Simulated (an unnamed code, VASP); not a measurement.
# PtS2: VASP beside the unnamed code

Aim: how closely do two programs agree when they are given the same cell, functional and k mesh? The cell is taken from a series of runs on this material, whose earlier steps may have relaxed, scaled, displaced or heated it; both programs get it as it stands.

Main program and level: unnamed code; plane waves, with VASP 6.6.1 beside it; PBE.

**1. Set-up**

The cell holds 3 atoms: 1 Pt and 2 S. Cell: a = 3.485 Å, b = 3.617 Å, c = 30.000 Å, α = 90.0°, β = 90.0°, γ = 118.8°. Vacuum lies along c.

As a file:

```xyz
3
Lattice="3.4852 0.0000 0.0000 -1.7426 3.1692 0.0000 0.0000 0.0000 30.0000" Properties=species:S:1:pos:R:3
Pt    0.0000    2.2198   10.0000
S     1.7426    1.0029   11.3306
S     1.7426    1.0029    8.6694
```

**2. VASP: zone-centre phonons, PBE, pair 1**

Second derivatives magnify differences that forces hide, and they need a tight electronic threshold.

Lines of VASP's logs that name or quote its potential files are left out.

Contents of INCAR:

```
SYSTEM = PtS2
PREC = Accurate
ENCUT = 500
EDIFF = 1E-08
NELM = 120
ISMEAR = 1
SIGMA = 0.2
LREAL = .FALSE.
ALGO = Normal
GGA = PE
NBANDS = 17
LASPH = .TRUE.
LORBIT = 11
LWAVE = .FALSE.
LCHARG = .FALSE.
ISIF = 2
IBRION = 8
GGA_COMPAT = .FALSE.
NELMDL = -8
KPAR = 2
```

Contents of POSCAR:

```
PtS2
1.0
    3.4852388710      0.0000000000      0.0000000000
   -1.7426194355      3.1692206705      0.0000000000
    0.0000000000      0.0000000000     30.0000000000
Pt S
1 2
Direct
    0.3502158635      0.7004317270      0.3333333333
    0.6582254016      0.3164508032      0.3776878767
    0.6582254016      0.3164508032      0.2889787899
```

Contents of KPOINTS:

```
Automatic mesh
0
Gamma
15 15 1
0 0 0
```

PAW data sets: Pt and S (PBE family, release 64).

On the command line:

```
mpirun -np 2 vasp_std
```

Numbers of over 12 decimals in the logs are rounded to 6 here.

Output:

```text
[banner, memory and clock lines left out]
running    2 mpi-ranks, on    1 nodes
 distrk:  each k-point on    1 cores,    2 groups
 distr:  one band on    1 cores,    1 groups

 POSCAR found type information on POSCAR PtS
 POSCAR found :  2 types and       3 ions
 LDA part: xc-table for (Slater+PW92), standard interpolation
 POSCAR, INCAR and KPOINTS ok, starting setup
 FFT: planning ... GRIDC
 FFT: planning ... GRID_SOFT
 FFT: planning ... GRID
 WAVECAR not read
 entering main loop
       N       E                     dE             d eps       ncg     rms          rms(c)
DAV:   1     0.175028696586E+03    0.17503E+03   -0.68089E+03  2176   0.882E+02
DAV:   2     0.636234562097E+01   -0.16867E+03   -0.15975E+03  3667   0.163E+02
DAV:   3    -0.142450180081E+02   -0.20607E+02   -0.20301E+02  2766   0.713E+01
DAV:   4    -0.146733194845E+02   -0.42830E+00   -0.42306E+00  2907   0.121E+01
DAV:   5    -0.146834202186E+02   -0.10101E-01   -0.10069E-01  3084   0.180E+00
DAV:   6    -0.146837444122E+02   -0.32419E-03   -0.32418E-03  3278   0.312E-01
DAV:   7    -0.146837511982E+02   -0.67861E-05   -0.67859E-05  3156   0.352E-02
DAV:   8    -0.146837515432E+02   -0.34500E-06   -0.34487E-06  3350   0.645E-03    0.172E+01
DAV:   9    -0.141607580032E+02    0.52299E+00   -0.11776E+01  3026   0.235E+01    0.135E+01
DAV:  10    -0.137779483745E+02    0.38281E+00   -0.36801E+00  2752   0.179E+01    0.521E+00
DAV:  11    -0.136654538982E+02    0.11249E+00   -0.38023E-01  2792   0.478E+00    0.774E-01
DAV:  12    -0.136583004499E+02    0.71534E-02   -0.41845E-02  2863   0.153E+00    0.241E-01
DAV:  13    -0.136584779024E+02   -0.17745E-03   -0.28688E-03  2885   0.362E-01    0.122E-01
DAV:  14    -0.136584686372E+02    0.92652E-05   -0.37122E-04  2912   0.168E-01    0.700E-02
[...]
DAV:  24    -0.136584859701E+02   -0.83662E-06   -0.11221E-08  2400   0.327E-04    0.964E-05
DAV:  25    -0.136584866444E+02   -0.67434E-06   -0.18354E-08  2287   0.300E-04    0.126E-04
DAV:  26    -0.136584868005E+02   -0.15615E-06   -0.10075E-09  2477   0.106E-04    0.333E-05
DAV:  27    -0.136584869773E+02   -0.17680E-06   -0.23768E-09  2259   0.125E-04    0.581E-05
DAV:  28    -0.136584870509E+02   -0.73576E-07   -0.24118E-10  2289   0.542E-05    0.315E-05
DAV:  29    -0.136584870880E+02   -0.37033E-07   -0.11950E-11  2293   0.523E-05    0.281E-05
DAV:  30    -0.136584870983E+02   -0.10340E-07    0.17831E-10  1946   0.259E-05    0.988E-06
DAV:  31    -0.136584871020E+02   -0.37514E-08    0.24402E-10  2156   0.142E-05
   1 F= -.13658487E+02 E0= -.13658144E+02  d E =-.103038E-02
 Linear response reoptimize wavefunctions to high precision
DAV:   1    -0.136584871035E+02   -0.14606E-08    0.25175E-10  2023   0.751E-06
DAV:   2    -0.136584871035E+02   -0.26375E-10    0.24805E-10  2290   0.230E-06
 Linear response DOF=           6
 Linear response progress:
  Degree of freedom:   1/  6
       N       E                     dE             d eps       ncg     rms          rms(c)
RMM:   1    -0.257211076248E+00   -0.25721E+00   -0.28718E-01  6909   0.330E+00
RMM:   2    -0.251444182869E+00    0.57669E-02   -0.79343E-03  6011   0.519E-01    0.206E-01
RMM:   3    -0.251268379822E+00    0.17580E-03   -0.56042E-04  5956   0.138E-01    0.124E-01
RMM:   4    -0.251800913009E+00   -0.53253E-03   -0.77353E-04  6357   0.151E-01    0.290E-02
RMM:   5    -0.251778398159E+00    0.22515E-04   -0.55458E-05  6243   0.463E-02    0.880E-03
RMM:   6    -0.251781063411E+00   -0.26653E-05   -0.26706E-06  6617   0.105E-02    0.209E-03
RMM:   7    -0.251772237062E+00    0.88263E-05   -0.54436E-07  6765   0.424E-03    0.109E-03
RMM:   8    -0.251762149533E+00    0.10088E-04   -0.13721E-07  6796   0.195E-03    0.659E-04
RMM:   9    -0.251757254694E+00    0.48948E-05   -0.30716E-08  6602   0.100E-03    0.135E-04
RMM:  10    -0.251755862232E+00    0.13925E-05   -0.10530E-08  6948   0.283E-04    0.308E-05
RMM:  11    -0.251755983582E+00   -0.12135E-06   -0.26696E-09  7078   0.956E-05    0.224E-05
RMM:  12    -0.251756196840E+00   -0.21326E-06    0.22617E-08  6887   0.467E-05    0.731E-06
RMM:  13    -0.251756259544E+00   -0.62704E-07   -0.23928E-08  7129   0.270E-05    0.308E-06
RMM:  14    -0.251756287787E+00   -0.28243E-07   -0.56166E-09  6910   0.233E-05    0.703E-07
RMM:  15    -0.251756298597E+00   -0.10810E-07   -0.80432E-09  6917   0.203E-05    0.774E-07
RMM:  16    -0.251756288767E+00    0.98303E-08   -0.23169E-09  5663   0.195E-05    0.387E-07
 first order change of Fermi-energy  -0.30683E-02
 force on displaced ion       1 direction 1 :   0.436  -0.039   0.000
 Linear response progress:
  Degree of freedom:   2/  6
       N       E                     dE             d eps       ncg     rms          rms(c)
RMM:   1    -0.257088759218E+00   -0.25709E+00   -0.28127E-01  3952   0.329E+00
RMM:   2    -0.249390380679E+00    0.76984E-02   -0.85664E-03  3416   0.537E-01    0.234E-01
RMM:   3    -0.249522297797E+00   -0.13192E-03   -0.50171E-04  3416   0.134E-01    0.147E-01
RMM:   4    -0.249865622261E+00   -0.34332E-03   -0.46816E-04  3756   0.126E-01    0.748E-02
RMM:   5    -0.250145547102E+00   -0.27992E-03   -0.17208E-04  3702   0.737E-02    0.157E-02
RMM:   6    -0.250084029689E+00    0.61517E-04   -0.14313E-05  3720   0.227E-02    0.555E-03
RMM:   7    -0.250069485444E+00    0.14544E-04   -0.18937E-06  3896   0.807E-03    0.137E-03
[...]
RMM:   9    -0.287201955232E+00    0.46820E-05   -0.11856E-07  3922   0.155E-03    0.279E-04
RMM:  10    -0.287202480180E+00   -0.52495E-06    0.62189E-08  3957   0.515E-04    0.202E-04
RMM:  11    -0.287202936108E+00   -0.45593E-06    0.35932E-07  3873   0.513E-04    0.134E-04
RMM:  12    -0.287203116237E+00   -0.18013E-06    0.65531E-07  4028   0.381E-04    0.801E-05
RMM:  13    -0.287202956798E+00    0.15944E-06    0.25842E-07  4016   0.245E-04    0.307E-05
RMM:  14    -0.287202928244E+00    0.28554E-07    0.28565E-07  4078   0.155E-04    0.194E-05
RMM:  15    -0.287202842213E+00    0.86031E-07    0.20545E-07  4100   0.111E-04    0.113E-05
RMM:  16    -0.287202833238E+00    0.89745E-08    0.24063E-07  4166   0.743E-05    0.724E-06
RMM:  17    -0.287202856065E+00   -0.22827E-07    0.92039E-09  4181   0.721E-05    0.373E-06
RMM:  18    -0.287202872703E+00   -0.16638E-07    0.21255E-08  4167   0.478E-05    0.256E-06
RMM:  19    -0.287202863567E+00    0.91367E-08   -0.41298E-08  3898   0.388E-05    0.116E-06
 first order change of Fermi-energy  -0.26787E-04
 force on displaced ion       1 direction 3 :   0.000  -0.001  -2.212
 Linear response progress:
  Degree of freedom:   4/  6
       N       E                     dE             d eps       ncg     rms          rms(c)
RMM:   1    -0.985073809852E-01   -0.98507E-01    0.29111E-04  9317   0.200E+00
RMM:   2    -0.963720210356E-01    0.21354E-02   -0.28986E-03  6272   0.323E-01    0.112E-01
RMM:   3    -0.964058204277E-01   -0.33799E-04   -0.11472E-04  6222   0.666E-02    0.615E-02
RMM:   4    -0.965400717438E-01   -0.13425E-03   -0.24151E-05  6651   0.313E-02    0.109E-02
RMM:   5    -0.965641661914E-01   -0.24094E-04   -0.36414E-06  6932   0.872E-03    0.632E-03
RMM:   6    -0.965628327320E-01    0.13335E-05   -0.42325E-07  6852   0.468E-03    0.303E-03
RMM:   7    -0.965591645895E-01    0.36681E-05   -0.11355E-07  6818   0.234E-03    0.710E-04
RMM:   8    -0.965602875391E-01   -0.11229E-05   -0.41093E-08  6978   0.652E-04    0.404E-04
RMM:   9    -0.965609145005E-01   -0.62696E-06   -0.14550E-09  6831   0.366E-04    0.143E-04
RMM:  10    -0.965608556982E-01    0.58802E-07   -0.40935E-08  7074   0.128E-04    0.388E-05
RMM:  11    -0.965607698449E-01    0.85853E-07   -0.31798E-08  6967   0.698E-05    0.840E-06
RMM:  12    -0.965607890486E-01   -0.19204E-07   -0.36306E-08  7316   0.323E-05    0.440E-06
RMM:  13    -0.965608077455E-01   -0.18697E-07   -0.57348E-08  6932   0.277E-05    0.143E-06
RMM:  14    -0.965608074682E-01    0.27729E-09   -0.45047E-08  6975   0.232E-05    0.716E-07
 first order change of Fermi-energy   0.13173E-02
 force on displaced ion       2 direction 1 :  -0.856  -0.007   0.004
 Linear response progress:
  Degree of freedom:   5/  6
       N       E                     dE             d eps       ncg     rms          rms(c)
RMM:   1    -0.100190159178E+00   -0.10019E+00    0.14077E-02  5304   0.204E+00
RMM:   2    -0.977888965612E-01    0.24013E-02   -0.32251E-03  3585   0.339E-01    0.155E-01
RMM:   3    -0.979213365591E-01   -0.13244E-03   -0.28928E-04  3874   0.916E-02    0.923E-02
RMM:   4    -0.980810564410E-01   -0.15972E-03   -0.33717E-04  3928   0.771E-02    0.834E-02
RMM:   5    -0.980301441889E-01    0.50912E-04   -0.13091E-04  3903   0.486E-02    0.152E-02
RMM:   6    -0.980365596914E-01   -0.64155E-05   -0.59118E-06  3872   0.159E-02    0.657E-03
RMM:   7    -0.980258315922E-01    0.10728E-04   -0.92051E-07  3877   0.665E-03    0.179E-03
RMM:   8    -0.980239102618E-01    0.19213E-05   -0.12347E-07  3899   0.153E-03    0.810E-04
RMM:   9    -0.980262326499E-01   -0.23224E-05   -0.10467E-07  3896   0.775E-04    0.192E-04
RMM:  10    -0.980261924769E-01    0.40173E-07    0.19190E-08  4003   0.219E-04    0.111E-04
RMM:  11    -0.980258823755E-01    0.31010E-06   -0.28234E-08  3972   0.235E-04    0.516E-05
RMM:  12    -0.980260091054E-01   -0.12673E-06   -0.22913E-07  4109   0.867E-05    0.345E-05
RMM:  13    -0.980260409484E-01   -0.31843E-07    0.43502E-08  4030   0.187E-04    0.201E-05
RMM:  14    -0.980260431527E-01   -0.22044E-08    0.25773E-07  4172   0.660E-05    0.114E-05
RMM:  15    -0.980260149026E-01    0.28250E-07    0.40881E-08  4138   0.602E-05    0.597E-06
RMM:  16    -0.980260042790E-01    0.10624E-07    0.13046E-08  4219   0.489E-05    0.371E-06
RMM:  17    -0.980260087259E-01   -0.44469E-08    0.15946E-08  4208   0.441E-05    0.206E-06
 first order change of Fermi-energy   0.53900E+00
 force on displaced ion       2 direction 2 :  -0.000  -3.497  -1.855
 Linear response progress:
  Degree of freedom:   6/  6
       N       E                     dE             d eps       ncg     rms          rms(c)
RMM:   1    -0.142180329760E+00   -0.14218E+00   -0.81834E-04  4991   0.196E+00
RMM:   2    -0.140455954924E+00    0.17244E-02   -0.26521E-03  3641   0.324E-01    0.316E-01
RMM:   3    -0.140588314946E+00   -0.13236E-03   -0.12665E-03  3905   0.163E-01    0.197E-01
RMM:   4    -0.140507381627E+00    0.80933E-04   -0.16788E-03  4005   0.166E-01    0.177E-01
RMM:   5    -0.139969405229E+00    0.53798E-03   -0.29037E-04  3897   0.761E-02    0.287E-02
RMM:   6    -0.139975870201E+00   -0.64650E-05   -0.25205E-05  3880   0.272E-02    0.994E-03
RMM:   7    -0.139974999466E+00    0.87073E-06   -0.43868E-06  3850   0.111E-02    0.366E-03
RMM:   8    -0.139970573851E+00    0.44256E-05   -0.51886E-07  3825   0.271E-03    0.109E-03
RMM:   9    -0.139966329689E+00    0.42442E-05    0.27296E-07  3925   0.104E-03    0.318E-04
RMM:  10    -0.139965648934E+00    0.68076E-06    0.39074E-07  3965   0.370E-04    0.152E-04
RMM:  11    -0.139965065237E+00    0.58370E-06    0.35829E-07  3917   0.266E-04    0.646E-05
RMM:  12    -0.139964171519E+00    0.89372E-06    0.69273E-07  3977   0.288E-04    0.447E-05
RMM:  13    -0.139963610721E+00    0.56080E-06    0.11613E-07  4092   0.196E-04    0.194E-05
RMM:  14    -0.139963586818E+00    0.23903E-07    0.22308E-07  4055   0.915E-05    0.107E-05
RMM:  15    -0.139963531703E+00    0.55115E-07    0.28536E-07  4074   0.659E-05    0.600E-06
RMM:  16    -0.139963502070E+00    0.29633E-07    0.13425E-07  4126   0.569E-05    0.281E-06
RMM:  17    -0.139963484512E+00    0.17558E-07    0.59659E-08  4025   0.419E-05    0.222E-06
RMM:  18    -0.139963470708E+00    0.13804E-07    0.30019E-08  4070   0.426E-05    0.147E-06
RMM:  19    -0.139963465170E+00    0.55384E-08    0.16434E-08  3955   0.306E-05    0.561E-07
 first order change of Fermi-energy  -0.11493E+01
 force on displaced ion       2 direction 3 :   0.000  -1.808  -5.524
 Linear response finished
```

From OUTCAR (step 2):

```text
ion  position               nearest neighbor table
   1  0.350  0.700  0.333-   3 2.36   2 2.36   3 2.51   3 2.51   2 2.51   2 2.51
   2  0.658  0.316  0.378-   1 2.36   1 2.51   1 2.51   3 2.66
   3  0.658  0.316  0.289-   1 2.36   1 2.51   1 2.51   2 2.66

  LATTYP: Found a base centered orthorhombic cell.
 ALAT       =     3.4852388710
 B/A-ratio  =     1.8186533479
 C/A-ratio  =     8.6077313809

 Subroutine GETGRP returns: Found  4 space group operations
 (whereof  2 operations were pure point group operations)

The static configuration has the point symmetry C_1h.
 The point group associated with its full space group is C_2v.

 Found     64 irreducible k-points:

   k-points           NKPTS =     64   k-points in BZ     NKDIM =     64   number of bands    NBANDS=     17

   dimension x,y,z NGX =    28 NGY =   28 NGZ =  224
   dimension x,y,z NGXF=    56 NGYF=   56 NGZF=  448

   ENCUT  =  500.0 eV  36.75 Ry    6.06 a.u.   6.35  6.59 54.70*2*pi/ulx,y,z

   NELECT =      22.0000    total number of electrons

 k-points in reciprocal lattice and weights: Automatic mesh
   0.00000000  0.00000000  0.00000000       0.004
   0.06666667  0.00000000  0.00000000       0.018
   0.13333333 -0.00000000  0.00000000       0.018
   0.20000000 -0.00000000  0.00000000       0.018
   0.26666667 -0.00000000  0.00000000       0.018
   0.33333333 -0.00000000  0.00000000       0.018
   0.40000000  0.00000000  0.00000000       0.018
   0.46666667  0.00000000  0.00000000       0.018
   0.00000000  0.06666667  0.00000000       0.009
[...]
0.00000000  0.46666667  0.00000000       0.009
   0.06666667  0.46666667  0.00000000       0.009

 average (electrostatic) potential at core
       1 -77.8231       2 -95.7185       3 -95.7185

  Total       -1.0619752     -0.6260363     -0.1532396      0.0000000      0.0000000      0.0000000
  in kB       -5.1347424     -3.0269401     -0.7409268      0.0000000      0.0000000      0.0000000
  external PRESSURE =      -2.9675364 kB  Pullay stress =       0.0000000 kB

  energy-cutoff  :      500.00
  volume of cell :      331.36
      direct lattice vectors                 reciprocal lattice vectors
     3.485238871  0.000000000  0.000000000     0.286924379  0.157767493  0.000000000
    -1.742619435  3.169220671  0.000000000     0.000000000  0.315534986  0.000000000
     0.000000000  0.000000000 30.000000000     0.000000000  0.000000000  0.033333333

 POSITION                                       TOTAL-FORCE (eV/Angst)
 -----------------------------------------------------------------------------------
     -0.00000      2.21982     10.00000        -0.000000      0.008084      0.000000
      1.74262      1.00290     11.33064         0.000000     -0.004042     -0.047360
      1.74262      1.00290      8.66936         0.000000     -0.004042      0.047360
 -----------------------------------------------------------------------------------
    total drift:                                0.000000     -0.000139      0.000038

 Eigenvectors and eigenvalues of the dynamical matrix
 ----------------------------------------------------

   1 f  =    8.812180 THz    55.368559 2PiTHz  293.942677 cm-1    36.444231 meV
             X         Y         Z           dx          dy          dz
     -0.000000  2.219823 10.000000    -0.000000    0.110308    0.000000
      1.742619  1.002902 11.330636     0.000000   -0.135803   -0.689546
      1.742619  1.002902  8.669364    -0.000000   -0.135803    0.689546

   2 f  =    6.432041 THz    40.413705 2PiTHz  214.549793 cm-1    26.600772 meV
             X         Y         Z           dx          dy          dz
     -0.000000  2.219823 10.000000    -0.000000    0.000000    0.308531
      1.742619  1.002902 11.330636     0.000000   -0.554687   -0.380429
      1.742619  1.002902  8.669364    -0.000000    0.554687   -0.380429

   3 f  =    6.245078 THz    39.238982 2PiTHz  208.313378 cm-1    25.827556 meV
             X         Y         Z           dx          dy          dz
     -0.000000  2.219823 10.000000     0.000000   -0.484794    0.000000
      1.742619  1.002902 11.330636    -0.000000    0.598298   -0.156609
      1.742619  1.002902  8.669364     0.000000    0.598298    0.156609

   4 f  =    3.829161 THz    24.059327 2PiTHz  127.727055 cm-1    15.836129 meV
             X         Y         Z           dx          dy          dz
     -0.000000  2.219823 10.000000     0.000000    0.000000   -0.000000
      1.742619  1.002902 11.330636    -0.707107    0.000000   -0.000000
      1.742619  1.002902  8.669364     0.707107   -0.000000   -0.000000

   5 f  =    0.008581 THz     0.053914 2PiTHz    0.286222 cm-1     0.035487 meV
             X         Y         Z           dx          dy          dz
     -0.000000  2.219823 10.000000     0.864602    0.000000   -0.000000
      1.742619  1.002902 11.330636     0.355291    0.000000   -0.000000
      1.742619  1.002902  8.669364     0.355291    0.000000   -0.000000

   6 f  =    0.002099 THz     0.013190 2PiTHz    0.070024 cm-1     0.008682 meV
             X         Y         Z           dx          dy          dz
     -0.000000  2.219823 10.000000     0.000000   -0.000000    0.867203
      1.742619  1.002902 11.330636     0.000000   -0.000310    0.352107
      1.742619  1.002902  8.669364     0.000000    0.000310    0.352107

   7 f/i=    0.002360 THz     0.014826 2PiTHz    0.078710 cm-1     0.009759 meV
             X         Y         Z           dx          dy          dz
     -0.000000  2.219823 10.000000    -0.000000    0.867644    0.000000
      1.742619  1.002902 11.330636    -0.000000    0.351563    0.000161
      1.742619  1.002902  8.669364    -0.000000    0.351563   -0.000161

   8 f/i=    1.470644 THz     9.240332 2PiTHz   49.055419 cm-1     6.082094 meV
             X         Y         Z           dx          dy          dz
     -0.000000  2.219823 10.000000    -0.502458   -0.000000    0.000000
      1.742619  1.002902 11.330636     0.611366   -0.000000   -0.000000
      1.742619  1.002902  8.669364     0.611366   -0.000000   -0.000000

   9 f/i=    2.763136 THz    17.361296 2PiTHz   92.168300 cm-1    11.427408 meV
             X         Y         Z           dx          dy          dz
     -0.000000  2.219823 10.000000     0.000000    0.000000    0.390854
      1.742619  1.002902 11.330636    -0.000000    0.438545   -0.480931
      1.742619  1.002902  8.669364    -0.000000   -0.438545   -0.480931

 ELASTIC MODULI CONTR FROM IONIC RELAXATION (kBar)
 Direction    XX          YY          ZZ          XY          YZ          ZX
 --------------------------------------------------------------------------------
 XX        -137.5398    -79.4784   -125.1073      0.0000      0.0000     -0.0000
 YY         -79.4784   -285.9428   -189.2470     -0.0000     -0.0000     -0.0000
 ZZ        -125.1073   -189.2470   -170.7864      0.0000     -0.0000     -0.0000
 XY           0.0000     -0.0000      0.0000     -0.0000      0.0000      0.0000
 YZ          -0.0000     -0.0000     -0.0000      0.0000    -63.5562     -0.0000
 ZX          -0.0000     -0.0000     -0.0000      0.0000     -0.0000    -26.9143
 --------------------------------------------------------------------------------
```

(Continued in part 2 of 2.)

[Lines on the potential files, build, host, timing and source positions are cut from VASP's logs without a mark.]

[Logs are printed without paths, hosts, clocks, repeated set-up lines and the standing remarks that a program may print on its own settings, such as how far it seeks lower states.]

[Hosts, paths, dates, database ids (printed as entryN), source tags and the programs' standing remarks are cut or masked in the printed files.]

[VASP runs that did not converge can be left out without a line of their own.]
